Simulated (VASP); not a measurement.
These are PBE GGA, VASP's PBE PAW potentials (set 64) (plane waves; VASP) values and carry that method's errors.

VASP ran on this input.

**POSCAR**
```
Cu3Au
1
    3.7774966849    -0.0000000000     0.0000000000
    0.0000000000     3.7774966849    -0.0000000000
   -0.0000000000     0.0000000000     3.7774966849
Cu Au
3 1
Direct
  0.0000000000   0.5000000000   0.5000000000
  0.5000000000   0.0000000000   0.5000000000
  0.5000000000   0.5000000000   0.0000000000
  0.0000000000   0.0000000000   0.0000000000
```

INCAR:
```
! general
SYSTEM   =  Cu3Au
PREC     =  Accurate
ENCUT    =  480
LREAL    =  F   ! projection in real space or not
LASPH    =  T   ! aspherical one-centre terms

! electronic loop
EDIFF    =  1E-7
NELM     =  100
ALGO     =  Normal
LMAXMIX  =  6   ! l cut-off of mixed one-centre charges

! smearing
ISMEAR   =  1   ! Methfessel-Paxton
SIGMA    =  0.1

! functional
GGA      =  PE

! ions
ISIF     =  2

! output
LWAVE    =  F
LCHARG   =  F
```

**KPOINTS**
```
Regular mesh
0
G
8 8 8
0 0 0
```

POTCAR, in this order: Cu Au (PBE.64 set). Program: vasp_std.

Unless said otherwise, spin-orbit coupling is left out, though it shifts the bands of the heavy elements here.

**Question.** Predict the energy per atom (σ→0), band gap (on the k-mesh).

**Answer.** 
- energy per atom (σ→0) = -3.645 eV/atom
- band gap (on the k-mesh) = none (metal, semimetal or under 0.01 eV)

**OSZICAR**
```
...
DAV:   9    -0.146146953405E+02   -0.84896E-02   -0.34603E-01  2796   0.141E+01    0.214E+00
DAV:  10    -0.145786358726E+02    0.36059E-01   -0.17432E-01  2950   0.114E+01    0.174E-01
DAV:  11    -0.145797643029E+02   -0.11284E-02   -0.16321E-02  2606   0.148E+00    0.239E-01
DAV:  12    -0.145795893651E+02    0.17494E-03   -0.35494E-04  2766   0.246E-01    0.975E-02
DAV:  13    -0.145795353348E+02    0.54030E-04   -0.23308E-04  2674   0.160E-01    0.222E-02
DAV:  14    -0.145795351195E+02    0.21531E-06   -0.18529E-05  2302   0.436E-02    0.120E-02
DAV:  15    -0.145795351633E+02   -0.43802E-07   -0.70015E-07  2028   0.119E-02
   1 F= -.14579535E+02 E0= -.14579291E+02  d E =-.732102E-03
```

The compound is Cu3Au in the L1_2 structure. It was relaxed first.
